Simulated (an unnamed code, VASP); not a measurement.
## GeF2 in two plane-wave programs

Wanted: the spread between two codes on one cell, functional and k mesh. The cell is generated by rule, not measured, and may not be a known phase. The cell is taken from a series of runs on this material, whose earlier steps may have relaxed, scaled, displaced or heated it; both programs get it as it stands.

Method: plane waves, with VASP 6.6.1 beside it; PBEsol, in the unnamed code.

The structure was built from a prototype and need not be the compound's stable phase.

## 1. Starting point

The structure is cubic, space group Fm-3m (No. 225). The conventional cell has a = 5.453 Å, b = 5.453 Å, c = 5.453 Å, α = 90.00°, β = 90.00°, γ = 90.00°. Ge has 8 F at 2.36 Å nearest. Nearest to F lie 4 Ge at 2.36 Å. Farther neighbours and most contacts between anions are not listed.

Structure file:

```cif
data_structure
_symmetry_space_group_name_H-M 'P 1'
_symmetry_Int_Tables_number 1
_cell_length_a 3.8559
_cell_length_b 3.8559
_cell_length_c 3.8559
_cell_angle_alpha 60.000
_cell_angle_beta 60.000
_cell_angle_gamma 60.000
_cell_volume 40.54
loop_
_atom_site_label
_atom_site_type_symbol
_atom_site_fract_x
_atom_site_fract_y
_atom_site_fract_z
_atom_site_occupancy
Ge1 Ge 0.00000 0.00000 0.00000 1
F2 F 0.25000 0.25000 0.25000 1
F3 F 0.75000 0.75000 0.75000 1
```

## 2. VASP: relaxation of cell and atoms, PBEsol

The relaxed volume is the usual yardstick between codes: in a stiff, nearly cubic crystal its relative difference is about their pressure difference at one cell divided by the bulk modulus.

Lines of VASP's logs that name or quote its potential files are left out.

Input file INCAR:

```
SYSTEM = GeF2
PREC = Accurate
ENCUT = 600
EDIFF = 1E-07
NELM = 120
ISMEAR = 0
SIGMA = 0.01
LREAL = .FALSE.
ALGO = Normal
GGA = PS
NBANDS = 20
LORBIT = 11
LWAVE = .FALSE.
LCHARG = .FALSE.
ISIF = 3
IBRION = 2
NSW = 80
EDIFFG = -0.005
LASPH = .TRUE.
GGA_COMPAT = .FALSE.
NELMIN = 4
EFERMI = MIDGAP
KPAR = 2
```

Input file POSCAR:

```
GeF2
1.0
    0.0000000000      2.7265640000      2.7265640000
    2.7265640000      0.0000000000      2.7265640000
    2.7265640000      2.7265640000      0.0000000000
Ge F
1 2
Direct
    0.0000000000      0.0000000000      0.0000000000
    0.2500000000      0.2500000000      0.2500000000
    0.7500000000      0.7500000000      0.7500000000
```

Input file KPOINTS:

```
Automatic mesh
0
Gamma
8 8 8
0 0 0
```

Potentials, in the order of the species: Ge_d and F (PBE family, release 64).

The run is started by

```
> mpirun -np 2 vasp_std
```

Numbers of over 12 decimals in the logs are rounded to 6 here.

The program printed:

```text
[banner, memory and clock lines left out]
running    2 mpi-ranks, on    1 nodes
 distrk:  each k-point on    1 cores,    2 groups
 distr:  one band on    1 cores,    1 groups

 POSCAR found type information on POSCAR GeF
 POSCAR found :  2 types and       3 ions
|                                                                             |
|               ----> ADVICE to this user running VASP <----                  |
|                                                                             |
|     You enforced a specific xc type in the INCAR file but a different       |
|     [... a line on the potential file left out ...]
|     I HOPE YOU KNOW WHAT YOU ARE DOING!                                     |
|                                                                             |

 LDA part: xc-table for (Slater+PW92), standard interpolation
 POSCAR, INCAR and KPOINTS ok, starting setup
 FFT: planning ... GRIDC
 FFT: planning ... GRID_SOFT
 FFT: planning ... GRID
 WAVECAR not read
 entering main loop
       N       E                     dE             d eps       ncg     rms          rms(c)
DAV:   1     0.266394398494E+03    0.26639E+03   -0.16020E+04  1420   0.360E+03
DAV:   2     0.175011669908E+02   -0.24889E+03   -0.23451E+03  1244   0.757E+02
DAV:   3    -0.148454575842E+02   -0.32347E+02   -0.32025E+02  1296   0.160E+02
DAV:   4    -0.158807361527E+02   -0.10353E+01   -0.10344E+01  1304   0.308E+01
DAV:   5    -0.158968401120E+02   -0.16104E-01   -0.16103E-01  1284   0.432E+00    0.665E+00
DAV:   6    -0.145938174901E+02    0.13030E+01   -0.63338E+00  1624   0.284E+01    0.244E+00
DAV:   7    -0.145774789439E+02    0.16339E-01   -0.30153E-01  1204   0.375E+00    0.132E+00
DAV:   8    -0.145702718680E+02    0.72071E-02   -0.67306E-02  1376   0.294E+00    0.365E-01
DAV:   9    -0.145688659954E+02    0.14059E-02   -0.11534E-02  1604   0.109E+00    0.869E-02
DAV:  10    -0.145694774992E+02   -0.61150E-03   -0.96251E-04  1312   0.444E-01    0.303E-02
DAV:  11    -0.145694766734E+02    0.82578E-06   -0.60680E-05  1400   0.112E-01    0.730E-03
DAV:  12    -0.145694841954E+02   -0.75220E-05   -0.14265E-05  1204   0.415E-02    0.187E-03
DAV:  13    -0.145694841791E+02    0.16274E-07   -0.72493E-07  1368   0.221E-02
   1 F= -.14569484E+02 E0= -.14569484E+02  d E =-.145695E+02
 curvature:   0.00 expect dE= 0.000E+00 dE for cont linesearch  0.000E+00
 trial: gam= 0.00000 g(F)=  0.983E-48 g(S)=  0.107E-03 ort = 0.000E+00 (trialstep = 0.100E+01)
 search vector abs. value=  0.107E-03
 bond charge predicted
       N       E                     dE             d eps       ncg     rms          rms(c)
DAV:   1    -0.145711907576E+02   -0.17066E-02   -0.25534E-02  1476   0.239E+00    0.302E-01
DAV:   2    -0.145697871311E+02    0.14036E-02   -0.56983E-03  1292   0.693E-01    0.866E-02
DAV:   3    -0.145696221245E+02    0.16501E-03   -0.23795E-04  1396   0.351E-01    0.484E-02
DAV:   4    -0.145695555112E+02    0.66613E-04   -0.11031E-04  1272   0.227E-01    0.839E-03
DAV:   5    -0.145695540974E+02    0.14138E-05   -0.12581E-05  1744   0.601E-02    0.456E-03
DAV:   6    -0.145695538842E+02    0.21322E-06   -0.15850E-06  1300   0.238E-02    0.127E-03
DAV:   7    -0.145695540561E+02   -0.17192E-06   -0.75988E-08   864   0.373E-03    0.218E-04
DAV:   8    -0.145695540718E+02   -0.15722E-07   -0.16995E-08   632   0.304E-03
   2 F= -.14569554E+02 E0= -.14569554E+02  d E =-.698927E-04
 trial-energy change:   -0.000070  1 .order   -0.000058   -0.000107   -0.000010
 step:   1.0576(harm=  1.1013)  dis= 0.00000  next Energy=   -14.569554 (dE=-0.702E-04)
 reached required accuracy - stopping structural energy minimisation
```

From OUTCAR (step 2):

```text
ion  position               nearest neighbor table
   1  0.000  0.000  0.000-   2 2.36   3 2.36   3 2.36   3 2.36   3 2.36   2 2.36   2 2.36   2 2.36

  LATTYP: Found a face centered cubic cell.
 ALAT       =     5.4531280000

 Subroutine GETGRP returns: Found 48 space group operations
 (whereof 48 operations were pure point group operations)

The static configuration has the point symmetry O_h .

 Found     29 irreducible k-points:

   k-points           NKPTS =     29   k-points in BZ     NKDIM =     29   number of bands    NBANDS=     20

   dimension x,y,z NGX =    32 NGY =   32 NGZ =   32
   dimension x,y,z NGXF=    64 NGYF=   64 NGZF=   64

   ENCUT  =  600.0 eV  44.10 Ry    6.64 a.u.   7.70  7.70  7.70*2*pi/ulx,y,z

   NELECT =      28.0000    total number of electrons

 k-points in reciprocal lattice and weights: Automatic mesh
   0.00000000  0.00000000  0.00000000       0.002
   0.12500000  0.00000000  0.00000000       0.016
   0.25000000  0.00000000  0.00000000       0.016
   0.37500000  0.00000000  0.00000000       0.016
   0.50000000  0.00000000  0.00000000       0.008
   0.12500000  0.12500000  0.00000000       0.012
   0.25000000  0.12500000  0.00000000       0.047
   0.37500000  0.12500000  0.00000000       0.047
   0.50000000  0.12500000  0.00000000       0.047
[...]
-0.37500000  0.50000000  0.12500000       0.023
  -0.25000000  0.50000000  0.25000000       0.012

 average (electrostatic) potential at core
       1 -76.0375       2 -76.2726       3 -76.2726

 E-fermi :   3.5284

 k-point     1 :       0.0000    0.0000    0.0000
  band No.  band energies     occupation
    ...
     10      -2.1422      2.00000
     11      -2.1422      2.00000
     12      -1.0577      2.00000
     13      -1.0577      2.00000
     14      -1.0577      2.00000
     15       7.0948      0.00000
     16       7.0948      0.00000
     17       7.0948      0.00000
     18      12.8621      0.00000
     19      16.1084      0.00000
    ...

 k-point     2 :       0.1250    0.0000    0.0000
  band No.  band energies     occupation
    ...
     10      -2.1469      2.00000
     11      -2.1469      2.00000
     12      -1.1257      2.00000
     13      -1.1257      2.00000
     14      -0.3764      2.00000
     15       6.8334      0.00000
     16       7.2552      0.00000
     17       7.2552      0.00000
     18      13.5515      0.00000
     19      15.9384      0.00000
    ...

 k-point     3 :       0.2500    0.0000    0.0000
  band No.  band energies     occupation
    ...
     10      -2.1451      2.00000
     11      -2.1451      2.00000
     12      -1.2994      2.00000
     13      -1.2994      2.00000
     14       0.6532      2.00000
     15       6.5064      0.00000
     16       7.6531      0.00000
     17       7.6531      0.00000
     18      14.6731      0.00000
     19      15.6494      0.00000
    ...

  Total       -0.0043284     -0.0043284     -0.0043284      0.0000000      0.0000000      0.0000000
  in kB       -0.1714520     -0.1714520     -0.1714520      0.0000000      0.0000000      0.0000000
  external PRESSURE =      -0.1714520 kB  Pullay stress =       0.0000000 kB

  energy-cutoff  :      600.00
  volume of cell :       40.45
      direct lattice vectors                 reciprocal lattice vectors
    -0.000000000  2.724501413  2.724501413    -0.183519817  0.183519817  0.183519817
     2.724501413  0.000000000  2.724501413     0.183519817 -0.183519817  0.183519817
     2.724501413  2.724501413  0.000000000     0.183519817  0.183519817 -0.183519817

 POSITION                                       TOTAL-FORCE (eV/Angst)
 -----------------------------------------------------------------------------------
      2.72450      2.72450      0.00000         0.000000     -0.000000      0.000000
      1.36225      1.36225      1.36225        -0.000000     -0.000000     -0.000000
      4.08675      4.08675      4.08675        -0.000000      0.000000      0.000000
 -----------------------------------------------------------------------------------
    total drift:                                0.000000     -0.000000      0.000000

  FREE ENERGIE OF THE ION-ELECTRON SYSTEM (eV)
  ---------------------------------------------------
  free  energy   TOTEN  =       -14.5695540718 eV

  energy  without entropy=      -14.5695540718  energy(sigma->0) =      -14.56955407

 reached required accuracy - stopping structural energy minimisation

 total charge
# of ion       s       p       d       tot
------------------------------------------
    1        1.478   0.377  10.036  11.890
    2        1.739   4.304   0.000   6.044
    3        1.739   4.304   0.000   6.044
--------------------------------------------------
tot          4.957   8.986  10.036  23.978

[... 3 further parts left out ...]
```

CONTCAR:

```
GeF2
   1.00000000000000
    -0.0000000000000000    2.7245014127700649    2.7245014127700649
     2.7245014127700649    0.0000000000000000    2.7245014127700649
     2.7245014127700649    2.7245014127700649    0.0000000000000000
  Ge              F
     1     2
Direct
     0.0000000000000000    0.0000000000000000    1.0000000000000000
     0.2500000000000000    0.2500000000000000    0.2500000000000000
     0.7500000000000000    0.7500000000000000    0.7500000000000000
```

## 3. The unnamed code: relaxation of cell and atoms, PBEsol

The unnamed code runs on its default PAW (the set named soft_2) files.

The same cell, functional and mesh now go to the unnamed code, which takes its cutoff from its data sets.

Input file input.yaml:

```yaml
crystal:
  lattice:
    - [0.0, 2.7265642097, 2.7265642097]
    - [2.7265642097, 0.0, 2.7265642097]
    - [2.7265642097, 2.7265642097, 0.0]
  atoms:
    - { symbol: Ge, position: [0.0, 0.0, 0.0] }
    - { symbol: F, position: [0.25, 0.25, 0.25] }
    - { symbol: F, position: [0.75, 0.75, 0.75] }
kpoints:
  mp_grid: { grid: [8, 8, 8] }
hamiltonian:
  xc: pbesol
scf:
  occupations: { method: fixed }
output:
  forces: true
  stress: true
  eigenvalues: true
relax:
  adjacent_minimum: "off"
  f_tol: 0.001
  max_steps: 60
  cell: { stress_tol: 0.01 }
```

The run is started by

```
> dft run input.yaml --threads 4 --pin off --max-ram 7168MiB --backend cpu --events-out ev --progress --plain --runs-dir out
```

The program printed:

```text
Engine: dft, aarch64-unknown-linux-gnu
Pseudopotentials: kind: paw
Pseudopotential: Ge, paw, valence charge 14, recommended cutoff 420 eV (normal), Ge.paw
Pseudopotential: F, paw, valence charge 7, recommended cutoff 420 eV (normal), F.paw
Functional definition: PBEsol
  exchange = pbesol_x
  correlation = pbesol_c
Crystal: 3 atoms, lattice volume = 40.539 Å³
Basis set: ecut = 420 eV, 821 PW (Γ), exchange–correlation on 54×54×54 points (8 copies of the dense FFT grid, shifted against one another)
Bands: 18, of which v1, the nominal top of the filled ones, is band 14 counted from 1 (13 counted from 0)
Symmetry: 48 space group operations
Space group: Fm-3m (ITA 225), of the structure as read, at distance tolerance 3.4e-5 Å
k-points: 29 of 512
Non-local potential: Ge, projectors of the file, l = 0: 2, l = 1: 2, l = 2: 3, l = 3: 1
Non-local potential: F, projectors of the file, l = 0: 2, l = 1: 2, l = 2: 1
PAW form: soft (Blöchl's): semilocal exchange-correlation on the pseudo side does not see the compensation charge
PAW frozen core: Ge, regenerated for the run's functional, and the local potential with it (the file was generated under x = pbe(κ = 0.804, μ = 0.219515), c = pbe(β = 0.066725))
PAW frozen core: F, regenerated for the run's functional, and the local potential with it (the file was generated under x = pbe(κ = 0.804, μ = 0.219515), c = pbe(β = 0.066725))
PAW one-centre angular grid: Ge, 590 points (default); XC on 64 Gauss nodes
PAW one-centre angular grid: F, 110 points (default); XC on 64 Gauss nodes
Initial density: superposition of atomic densities (neutral atoms: chi_scale 0, normalization atom), corrected by the library's trained network
Initial wavefunctions: pseudopotential atomic-orbital guess
Functional: x = pbesol(κ = 0.804, μ = 0.123457), c = pbesol(β = 0.046)
SCF iter   1: F=—  HF=-5854.497178 eV  |F-HF|=—  |Δ(HF+E_count)|=         —  Δρ=1.39e-2  dr2=4.97e-2  ethr=1.77e-3  ⟨swp⟩=3.9  Hψ=2104  notcnv=0  defer=38
preconditioner: auto → none  [insulator: Δε(μ)=3.585 eV  Ē_g=20.189 eV  n_scr=14 (ndim 8)  ℏωp=30.9 eV  f_vac=0.119  ε∞_Penn≈3.3]
SCF iter   2: F=—  HF=-5854.489206 eV  |F-HF|=—  |Δ(HF+E_count)|=   7.97e-3  Δρ=8.49e-3  dr2=1.94e-2  ethr=1.77e-4  ⟨swp⟩=2.0  Hψ=1087  notcnv=0  defer=44
SCF iter   3: F=—  HF=-5854.483709 eV  |F-HF|=—  |Δ(HF+E_count)|=   5.50e-3  Δρ=6.61e-4  dr2=1.27e-4  ethr=6.92e-5  ⟨swp⟩=2.0  Hψ=778  notcnv=0  defer=48
SCF iter   4: F=—  HF=-5854.483787 eV  |F-HF|=—  |Δ(HF+E_count)|=   7.85e-5  Δρ=1.86e-4  dr2=6.95e-6  ethr=4.52e-7  ⟨swp⟩=2.6  Hψ=867  notcnv=0  defer=48
SCF iter   5: F=—  HF=-5854.483797 eV  |F-HF|=—  |Δ(HF+E_count)|=   9.72e-6  Δρ=2.60e-5  dr2=9.44e-8  ethr=2.48e-8  ⟨swp⟩=3.0  Hψ=929  notcnv=0  defer=7
SCF iter   6: F=-5854.483797 eV  HF=-5854.483797 eV  |F-HF|=2.81e-8  |Δ(HF+E_count)|=   1.28e-7  Δρ=7.69e-6  dr2=1.87e-8  ethr=3.37e-10  ⟨swp⟩=6.1  Hψ=2317  notcnv=0
SCF 1 converged in 6 iterations: F = -5854.483797 eV  dr2 = 1.87e-8
  greatest PAW one-centre occupation: 0.999 electrons in one spin orbital (limit 2), on the Ge atom at site 0 (counted from 0), in its partial waves of l = 2
relax step   1: F+E_penalty+E_count = -5854.48379687 eV  Δ(F+E_penalty+E_count) = +0.000e0 eV  max|allowed force component| = 7.710e-18 eV/Å  Δτ_max = 0.0000 Å  P = +0.013 GPa  Ω = 40.539 Å³  (6 SCF iters, dr2 threshold 1.00e-7 eV, accepted)
[...]
relax step   2: F+E_penalty+E_count = -5854.48377688 eV  Δ(F+E_penalty+E_count) = +1.999e-5 eV  max|allowed force component| = 7.093e-17 eV/Å  Δτ_max = 0.0000 Å  P = +0.000 GPa  Ω = 40.544 Å³  energy of the carried Pulay correction = -2.022e-5 eV  (4 SCF iters, dr2 threshold 4.10e-10 eV, accepted)
[...]
relax step   3: F+E_penalty+E_count = -5854.48377688 eV  Δ(F+E_penalty+E_count) = -1.637e-11 eV  max|allowed force component| = 7.247e-17 eV/Å  Δτ_max = 0.0000 Å  P = +0.001 GPa  Ω = 40.544 Å³  stress off target by 1.03e-3 GPa  SCF on the basis re-selected at this cell (its energy is not comparable with the rows above)  (5 SCF iters)
basis re-selected at this cell: Δ(F+E_penalty+E_count) = -1.637e-11 eV, ΔP = +0.001 GPa vs the last step (what re-selecting the basis moved, of the pressure what is left beyond the Pulay correction that the steps carried, after the strain that the cell walked since its last selection, with what the two solves' SCF thresholds leave and, on support functions, any second-order correction that the steps lacked; it is no  [...]
SCF converged after 5 iterations
Free energy (F): -5854.483777 eV
Harris-Foulkes:  -5854.483777 eV  (|F-HF|=1.82e-12)
Internal energy: -5854.483777 eV  (E = F + TS)
E sigma→0 (E₀):  -5854.483777 eV
Fermi energy:    4.910903 eV
--- Per-component energies (eV) ---
  E_band       = -231.035483
  E_kinetic    = 518.846990
  E_local      = -3404.047365  (includes V_loc(G=0)·N_el)
  E_nonlocal   = 559.353322
  E_hartree    = 1393.707997
  E_xc         = -231.304144
  E_vxc        = -265.966510  (∫ρ·V_xc dr)
  E_paw        = -2356.379692  (= ΣΔE_a)
  E_vpaw       = -426.641550  (= ΣTr[D̂ρ^β])
  E_aug_tail   = 0.003664  (compensation charges beyond the density's cutoff)
  E_ewald      = -2335.667371
  E_core_change = 1.002821  (= ΣΔE_core)
  E_smearing   = -0.000000  (= −TS)
  E_closure    = -0.000000  (closes the sum)
  Σ components = -5854.483777   (vs F -5854.483777, Δ=0.00e0)
--- Forces (eV/Å), atoms counted from 1 ---
  atom   1  Ge    -0.00000000     0.00000000     0.00000000
  atom   2  F      0.00000000     0.00000000     0.00000000
  atom   3  F     -0.00000000    -0.00000000    -0.00000000
  max |Σ_I F_I| component: 2.31e-17 eV/Å
--- Stress (GPa, compression-positive) ---
        0.001032      -0.000000      -0.000000
       -0.000000       0.001032      -0.000000
       -0.000000      -0.000000       0.001032
  P = ⅓ Tr σ = 0.0010 GPa (0.010 kbar)
--- Band table (eV; the first three rows and the last of 29) ---
  k-point 0: bands = [... 10 lower, 1.1081, 2.1895, 2.1895, 2.1895, 10.3325, 10.3325, 10.3325, 16.0928]
  k-point 1: bands = [... 10 lower, 1.1041, 2.1215, 2.1215, 2.8652, 10.0713, 10.4917, 10.4917, 16.7800]
  k-point 2: bands = [... 10 lower, 1.1060, 1.9483, 1.9483, 3.8885, 9.7442, 10.8869, 10.8869, 17.8994]
  k-point 28: bands = [... 10 lower, 1.1266, 2.7500, 2.7744, 4.8833, 10.3942, 10.3942, 12.0363, 14.3374]
--- Relaxed structure (2 steps of the walk, 2 accepted, 1 SCFs on fresh bases) ---
  F+E_penalty+E_count = -5854.48377688 eV   max|allowed force component| = 7.247e-17 eV/Å   (the final SCF, on the basis selected at the relaxed cell)
  cell:  # Å, volume = 40.5444 Å³
    - [0, 2.726677, 2.726677]
    - [2.726677, 0, 2.726677]
    - [2.726677, 2.726677, 0]
  atoms:
    - { symbol: Ge, position: [0, 0, 0] }
    - { symbol: F, position: [0.25, 0.25, 0.25] }
    - { symbol: F, position: [0.75, 0.75, 0.75] }
```

Elapsed: 1.5 s, on 4 threads of Arm Neoverse V1, shared host; peak memory 0.32 GiB.

## 4. Side by side

Known differences besides the potentials themselves: fixed occupations in the unnamed code, narrow Gaussian smearing in VASP; the cutoff is 420 eV in the unnamed code and 600 eV in VASP; the unnamed code makes its cores anew for this functional, VASP keeps those of its PBE data sets; the unnamed code adds a Pulay correction to the stress that steers its cell, VASP none. Total energies have different zeros and are not compared.

Compared:

```
                                         quantity  unnamed  VASP  difference
                                      volume (Å³)   40.54  40.45     +0.24 %
edge a after relaxation, in the typed setting (Å)   3.856  3.853     +0.08 %
```

## 5. What came out

| Item | Value |
| --- | --- |
| difference in volume (relaxation of cell and atoms, PBEsol) | 0.24 % |

What this shows: The difference in volume is 0.24 % (relaxation of cell and atoms, PBEsol), within the 1.2 % picked in this series as the mark of a large difference, as far as the stopping tolerances let one tell. 2 further pairs of this series are not shown here. How closely two codes agree says nothing of how well the functional describes the real material.

[Lines on the potential files, build, host, timing and source positions are cut from VASP's logs without a mark.]

[Logs are printed without paths, hosts, clocks, repeated set-up lines and the standing remarks that a program may print on its own settings, such as how far it seeks lower states.]

[Hosts, paths, dates, database ids (printed as entryN), source tags and the programs' standing remarks are cut or masked in the printed files.]

[VASP runs that did not converge can be left out without a line of their own.]
